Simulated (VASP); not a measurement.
A 63-atom supercell of MgO (rock salt) holds Mg vacancy in charge state +2. It is relaxed twice, once without spin polarisation (0 μB) and once with the total moment held at 2 μB. This charge state leaves four holes in the O 2p states, which PBE tends to spread over too many atoms. A moment of 4 μB was not tried. All values below come from PBE GGA, VASP's PBE PAW potentials (set 64) (plane waves; VASP). Run with PREC = Normal, LREAL = Auto, ISYM = 0, NELECT = 252.0, EDIFF = 1E-5, 400 eV cut-off, 1×1×1 Γ-centred mesh, Gaussian smearing of 0.050 eV, potentials Mg O.

The cell is charged, with a uniform compensating background. The supercell is sampled at Γ alone, which is coarse: total energies, pressure and levels can be off, energies of defects by several tenths of an eV.

Q: Which of these two states lies lower, and by how much?

A: The state with 2 μB lies lower, by 0.04 eV. That is within the error of the method.

The cell is a supercell with a defect, built from MgO (rock salt).
